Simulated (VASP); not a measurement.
Here is the system:

```xyz
3
Lattice="1.6688 0.9635 6.3284 -1.6688 0.9635 6.3284 0.0000 -1.9270 6.3284" Properties=species:S:1:pos:R:3 pbc="T T T"
Ta     0.0000     0.0000    15.8195
S      0.0000     0.0000     7.9396
S      0.0000     0.0000    11.0410
```

Level of theory: LDA (Ceperley-Alder, Perdew-Zunger), VASP's LDA PAW potentials (set 64) (plane waves; VASP 6.6.1). Settings: 300 eV cut-off, 8×8×8 Γ-centred mesh, Fermi-Dirac smearing of 0.050 eV, potentials Ta_pv S.

At this cut-off the stress carries a Pulay error, which pulls relaxed volumes low.

Problem. Give the stress tensor in GPa (positive for a compressed cell).

Solution. 
```
-6.06   0.00   0.00
 0.00  -6.06   0.00
 0.00   0.00  -4.30
```
The pressure is its mean diagonal, -5.47 GPa.

The structure comes from a computed database's TaS2 entry (R3m); how it stands against other phases isn't given here. The cell was not relaxed at this level. The electron count is odd and the run is not spin-polarised, which forces a metal.
